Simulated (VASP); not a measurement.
# Ge3P4 (I4/mmm) in VASP: further runs, part 2 of 2

VASP 6.6.1. The steps go on from the part before.

**3. Relaxation of cell and atoms, PBE**

This run uses another cell than the first one, of 19.89 Å³/atom, 1.096 times its volume.

INCAR reads:

```
PREC     = Normal         # precision mode
ENCUT    = 520            # plane-wave cutoff, eV
EDIFF    = 1E-4           # SCF threshold, eV
ISMEAR   = 0              # smearing method
SIGMA    = 0.15           # smearing width, eV
LREAL    = False          # projectors in reciprocal space
LASPH    = True           # aspherical terms in the spheres
NELM     = 60             # most SCF steps
ALGO     = Fast           # electronic algorithm
ISIF     = 3              # what is computed and relaxed
LWAVE    = False          # write WAVECAR
LCHARG   = False          # write CHGCAR
GGA      = PE             # functional
IBRION   = 2              # ionic algorithm
NSW      = 24             # ionic steps
EDIFFG   = -0.08          # ionic threshold
```

KPOINTS reads:

```
regular mesh
0
Gamma
  4 4 4
```

POSCAR reads:

```
Ge3P4
1.0
   -2.6000000000      2.6000000000      5.1500000000
    2.6000000000     -2.6000000000      5.1500000000
    2.6000000000      2.6000000000     -5.1500000000
Ge P
3 4
Direct
    0.7500000000      0.2500000000      0.5000000000
    0.2500000000      0.7500000000      0.5000000000
    0.0000000000      0.0000000000      0.0000000000
    0.3850000000      0.8450000000      0.0000000000
    0.8450000000      0.3850000000      0.0000000000
    0.1550000000      0.1550000000      0.5400000000
    0.6150000000      0.6150000000      0.4600000000
```

Potentials or basis: VASP PAW PBE potentials, release 64 (Ge_d, P).

On the command line:

```console
> cat potpaw_PBE.64/Ge_d/POTCAR potpaw_PBE.64/P/POTCAR > POTCAR
> mpirun -np 1 vasp_std > vasp.out
```

OUTCAR:

```text
PREC = Normal
   ENCUT = 520
   EDIFF = 1E-4
   ISMEAR = 0
   LREAL = False
   LASPH = True
   NELM = 60
   ISIF = 3
   GGA = PE
   IBRION = 2
   NSW = 24
   EDIFFG = -0.08

 ion  position               nearest neighbor table
   1  0.750  0.250  0.500-   5 2.31   6 2.31   7 2.31   4 2.31
   2  0.250  0.750  0.500-   4 2.31   6 2.31   7 2.31   5 2.31
   3  0.000  0.000  0.000-   4 2.31   5 2.31   6 2.31   7 2.31
   4  0.385  0.845  0.000-   1 2.31   2 2.31   3 2.31
   5  0.845  0.385  0.000-   2 2.31   1 2.31   3 2.31
   6  0.155  0.155  0.540-   1 2.31   2 2.31   3 2.31
   7  0.615  0.615  0.460-   1 2.31   2 2.31   3 2.31

  LATTYP: Found a body centered tetragonal cell.
 ALAT       =     5.2000000000
 C/A-ratio  =     1.9807692308

  Lattice vectors:

 A1 = (  -2.6000000000,   2.6000000000,   5.1500000000)
 A2 = (   2.6000000000,  -2.6000000000,   5.1500000000)
 A3 = (   2.6000000000,   2.6000000000,  -5.1500000000)

Analysis of symmetry for initial positions (statically):
=====================================================================
 Subroutine PRICEL returns:
 Original cell was already a primitive cell.

 Routine SETGRP: Setting up the symmetry group for a
 body centered tetragonal supercell.

 Subroutine GETGRP returns: Found  8 space group operations
 (whereof  8 operations were pure point group operations)
 out of a pool of 16 trial point group operations.

The static configuration has the point symmetry D_2d.

Analysis of symmetry for dynamics (positions and initial velocities):
=====================================================================
 Subroutine PRICEL returns:
 Original cell was already a primitive cell.

 Routine SETGRP: Setting up the symmetry group for a
 body centered tetragonal supercell.

 Subroutine GETGRP returns: Found  8 space group operations
 (whereof  8 operations were pure point group operations)
 out of a pool of 16 trial point group operations.

The dynamic configuration has the point symmetry D_2d.

 Subroutine INISYM returns: Found  8 space group operations
 (whereof  8 operations are pure point group operations),
 and found     1 'primitive' translations

----------------------------------------------------------------------------------------

                                     Primitive cell

  volume of cell :     139.2560

  direct lattice vectors                    reciprocal lattice vectors
    -2.600000000  2.600000000  5.150000000     0.000000000  0.192307692  0.097087379
     2.600000000 -2.600000000  5.150000000     0.192307692  0.000000000  0.097087379
     2.600000000  2.600000000 -5.150000000     0.192307692  0.192307692  0.000000000

  length of vectors
     6.327914348  6.327914348  6.327914348     0.215425643  0.215425643  0.271964147

  position of ions in fractional coordinates (direct lattice)
     0.750000000  0.250000000  0.500000000
     0.250000000  0.750000000  0.500000000
     0.000000000  0.000000000  0.000000000
     0.385000000  0.845000000  0.000000000
     0.845000000  0.385000000  0.000000000
     0.155000000  0.155000000  0.540000000
     0.615000000  0.615000000  0.460000000

  ion indices of the primitive-cell ions
   primitive index   ion index
                 1           1
                 2           2
                 3           3
                 4           4
                 5           5
                 6           6
                 7           7

----------------------------------------------------------------------------------------

[... 32 lines left out ...]
  0.500000  0.500000  0.000000      2.000000
  0.250000  0.250000  0.250000      2.000000
 -0.250000  0.250000  0.250000      4.000000
  0.500000  0.500000  0.250000      4.000000
 -0.250000  0.500000  0.250000      8.000000
 -0.250000 -0.250000  0.250000      2.000000
  0.500000  0.500000  0.500000      1.000000
   k-points           NKPTS =     13   k-points in BZ     NKDIM =     13   number of bands    NBANDS=     37
   number of dos      NEDOS =    301   number of ions     NIONS =      7
   total plane-waves  NPLWV =  46656
   dimension x,y,z NGX =    36 NGY =   36 NGZ =   36
   dimension x,y,z NGXF=    72 NGYF=   72 NGZF=   72
   ions per type =               3   4
   NGX,Y,Z   is equivalent  to a cutoff of   9.46,  9.46,  9.46 a.u.
   NGXF,Y,Z  is equivalent  to a cutoff of  18.92, 18.92, 18.92 a.u.
 SYSTEM =  unknown system
   PREC   = normal    normal or accurate (medium, high low for compatibility)
   ISTART =      0    job   : 0-new  1-cont  2-samecut
   ICHARG =      2    charge: 1-file 2-atom 10-const
   ISPIN  =      1    spin polarized calculation?
   LNONCOLLINEAR =      F non collinear calculations
   LSORBIT =      F    spin-orbit coupling
   LASPH  =      T    aspherical Exc in radial PAW
   ENCUT  =  520.0 eV  38.22 Ry    6.18 a.u.  11.77 11.77 11.77*2*pi/ulx,y,z
   NELM   =     60;   NELMIN=  2; NELMDL= -5     # of ELM steps
   EDIFF  = 0.1E-03   stopping-criterion for ELM
   LREAL  =      F    real-space projection
   EDIFFG = -.8E-01   stopping-criterion for IOM
   NSW    =     24    number of steps for IOM
   IBRION =      2    ionic relax: 0-MD 1-quasi-New 2-CG
   NFREE  =      1    steps in history (QN), initial steepest desc. (CG)
   ISIF   =      3    stress and relaxation
   ISYM   =      2    0-nonsym 1-usesym 2-fastsym
   POTIM  = 0.5000    time-step for ionic-motion
   TEBEG  =    0.0;   TEEND  =   0.0 temperature during run
   PSTRESS=    0.0 pullay stress
   NELECT =      62.0000    total number of electrons
   NUPDOWN=      -1.0000    fix difference up-down
   EMIN   =  10.00;   EMAX   =-10.00  energy-range for DOS
   EFERMI =   0.00;   METHOD = LEGACY
   ISMEAR =     0;   SIGMA  =   0.15  broadening in eV -4-tet -1-fermi 0-gaus
   EFERMI_NEDOS =   21; number of points for ismear=-14 and -15
   IALGO  =     68    algorithm
   IMIX   =      4    mixing-type and parameters
     AMIX     =   0.40;   BMIX     =  1.00
     AMIX_MAG =   1.60;   BMIX_MAG =  1.00
  volume/ion in A,a.u.               =      19.89       134.25
  Fermi-wavevector in a.u.,A,eV,Ry     =   1.250069  2.362288 21.261460  1.562673
  Thomas-Fermi vector in A             =   2.384081
   LORBIT       =      0    0 simple, 1 ext, 2 COOP (PROOUT), +10 PAW based schemes
   GGA     = PE    functional components
   LHFCALC =     F    Hartree Fock is set to
   AEXX    =    0.0000 exact exchange contribution
   IVDW    =     0    specifies the selected vdW correction
   LEPSILON=     F    determine dielectric tensor
   LRPA    =     F    only Hartree local field effects (RPA)
 conjugate gradient relaxation of ions
 non-spin polarized calculation
 RMM-DIIS sequential band-by-band and
 Gauss-broadening in eV      SIGMA  =   0.15
  energy-cutoff  :      520.00
  volume of cell :      139.26
 maximum number of plane-waves:      3767
   NGX = 23   NGY = 23   NGZ = 23

--------------------------------------- Ionic step        1  -------------------------------------------

 number of electron      62.0000036 magnetization

 Free energy of the ion-electron system (eV)
  ---------------------------------------------------
  ext. energy  EPLUGINS =         0.00000000
  ---------------------------------------------------
  free energy    TOTEN  =       -34.56700729 eV

  energy without entropy =      -34.56392937  energy(sigma->0) =      -34.56546833

 E-fermi :   5.9949     XC(G=0): -10.0494

 val. band max:        5.8861213919   @ k =   0.0000   0.0000   0.0000
 cond. band min:       6.0394990567   @ k =   0.5000   0.5000   0.5000
 fundamental gap:      0.1533776648
 Fermi energy:         5.9948974761

 k-point     1 :       0.0000    0.0000    0.0000
  band No.  band energies     occupation
      1     -19.1970      2.00000
      2     -19.1970      2.00000
      3     -19.1938      2.00000
      4     -19.1882      2.00000
      5     -19.1882      2.00000
      6     -19.1659      2.00000
[... 625 lines left out ...]
  FREE ENERGIE OF THE ION-ELECTRON SYSTEM (eV)
  ---------------------------------------------------
  free  energy   TOTEN  =       -34.7960695725 eV

  energy  without entropy=      -34.7925105739  energy(sigma->0) =      -34.79429007

[... ionic steps 4 to 8 ...]

--------------------------------------- Ionic step        9  -------------------------------------------

 number of electron      62.0000104 magnetization

------------------------ aborting loop because EDIFF is reached ----------------------------------------
[... 77 lines left out ...]
--------------------------------------- Ionic step       11  -------------------------------------------

 number of electron      62.0000095 magnetization

 Free energy of the ion-electron system (eV)
  ---------------------------------------------------
  ext. energy  EPLUGINS =         0.00000000
  ---------------------------------------------------
  free energy    TOTEN  =       -34.80923612 eV

  energy without entropy =      -34.80499010  energy(sigma->0) =      -34.80711311

 E-fermi :   5.3510     XC(G=0):  -9.8055

 val. band max:        5.3059331366   @ k =   0.0000   0.0000   0.0000
 cond. band min:       5.7195288316   @ k =   0.5000   0.5000   0.0000
 fundamental gap:      0.4135956949
 Fermi energy:         5.3509542775

 k-point     1 :       0.0000    0.0000    0.0000
  band No.  band energies     occupation
      1     -19.6737      2.00000
      2     -19.6736      2.00000
      3     -19.6736      2.00000
      4     -19.6668      2.00000
      5     -19.6668      2.00000
      6     -19.6493      2.00000
[... 543 lines left out ...]
  FREE ENERGIE OF THE ION-ELECTRON SYSTEM (eV)
  ---------------------------------------------------
  free  energy   TOTEN  =       -34.8092361175 eV

  energy  without entropy=      -34.8049900959  energy(sigma->0) =      -34.80711311

 reached required accuracy - stopping structural energy minimisation
```

Run time: 2 min. Hardware: 1 thread of Intel Xeon 6975P-C (Granite Rapids), shared host; peak memory 0.24 GiB.

Results:

```
Free energy                            : -34.8092 eV
Relaxed volume                         : 21.10 Å³/atom
Relaxed cell                           : a = 6.477 Å, b = 6.477 Å, c = 6.477 Å, α = 131.87°, β = 131.87°, γ = 70.44°
Space group after relaxing (to 0.05 Å) : I-42m (No. 121)
Energy gained by relaxing              : 34.6 meV/atom
Ionic steps                            : 11
Pressure after relaxing                : 0.1 GPa
Largest force after relaxing           : 0.078 eV/Å
Band gap on the k mesh                 : none (metal or under the smearing width)
```

Forces on the atoms (eV/Å):
```
Ge   0.000  0.000  0.000
Ge   0.000  0.000  0.000
Ge   0.000  0.000  0.000
P   -0.054  0.054 -0.017
P    0.054 -0.054 -0.017
P    0.054  0.054  0.017
P   -0.054 -0.054  0.017
```

Step by step:
| step | energy change (eV) | largest force (eV/Å) | pressure (GPa) | volume (Å³) |
| --- | --- | --- | --- | --- |
| 1 | 0.0000 | 0.8366 | 6.07 | 139.26 |
| 2 | -0.1710 | 0.1443 | -3.79 | 155.00 |
| 3 | -0.2291 | 0.1549 | -0.65 | 149.48 |
| 4 | -0.2288 | 0.1856 | 0.55 | 148.96 |
| 5 | -0.2291 | 0.1642 | -0.68 | 149.27 |
| 6 | -0.2340 | 0.1881 | -0.17 | 147.48 |
| 7 | -0.2286 | 0.2298 | 0.75 | 145.28 |
| 8 | -0.2316 | 0.2109 | 0.12 | 145.95 |
| 9 | -0.2301 | 0.2163 | 1.67 | 145.58 |
| 10 | -0.2313 | 0.2121 | 0.74 | 145.86 |
| 11 | -0.2422 | 0.0780 | 0.12 | 147.69 |

Final structure:
```
Ge P
1.0
    -2.64146    2.64146    5.29168
     2.64146   -2.64146    5.29168
     2.64146    2.64146   -5.29168
Ge P
3 4
Direct
  0.75000 0.25000 0.50000
  0.25000 0.75000 0.50000
  0.00000 0.00000 0.00000
  0.38618 0.83707 0.00000
  0.83707 0.38618 0.00000
  0.16293 0.16293 0.54911
  0.61382 0.61382 0.45089
```

Levels at points of the mesh, in eV from the Fermi level:
```csv
k point,band 29,band 30,band 31,band 32,band 33,band 34
"(0.00, 0.00, 0.00)",-0.48,-0.05,-0.05,0.40,1.13,1.49
"(0.50, 0.00, 0.00)",-2.21,-1.93,-1.04,2.05,2.29,2.50
"(0.50, 0.50, 0.00)",-1.01,-0.75,-0.70,0.37,1.05,1.93
"(0.50, 0.50, 0.50)",-2.38,-1.37,-1.37,-0.08,0.47,0.88
```

Caveat: the k mesh is coarse (spacing up to 0.43 Å⁻¹), so the values aren't converged; the relaxation stopped at a loose force limit of 0.08 eV/Å, so its end isn't a converged minimum.
